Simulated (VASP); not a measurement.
Data:

```
CELL_PARAMETERS angstrom
      0.00000     2.65642     2.65642
      2.65642     0.00000     2.65642
      2.65642     2.65642     0.00000
ATOMIC_POSITIONS crystal
  Co 0.01458 0.00252 0.99554
  Si 0.74494 0.76366 0.74618
  Si 0.24047 0.23382 0.25828
```

These are PBE GGA, VASP's PBE PAW potentials (set 64) (plane waves; VASP) values and carry that method's errors. Run with 300 eV cut-off, 9×9×9 Γ-centred mesh, Fermi-Dirac smearing of 0.10 eV, potentials Co Si.

At this cut-off the stress carries a Pulay error, which pulls relaxed volumes low.

Problem. What does the run give for the energy per atom (σ→0), pressure, largest force?

Solution. 
```
Quantity                       Result
---------------------  --------------
energy per atom (σ→0)  -6.397 eV/atom
pressure                     5.76 GPa
largest force              1.092 eV/Å
```

Only differences to runs with the same potentials and settings are physical.

The structure comes from a computed database's CoSi2 entry; how it stands against other phases isn't given here. The cell was not relaxed at this level, atoms are displaced from their ideal sites. The run is not spin-polarised, so no magnetic state was tried. The electron count is odd and the run is not spin-polarised, which forces a metal.
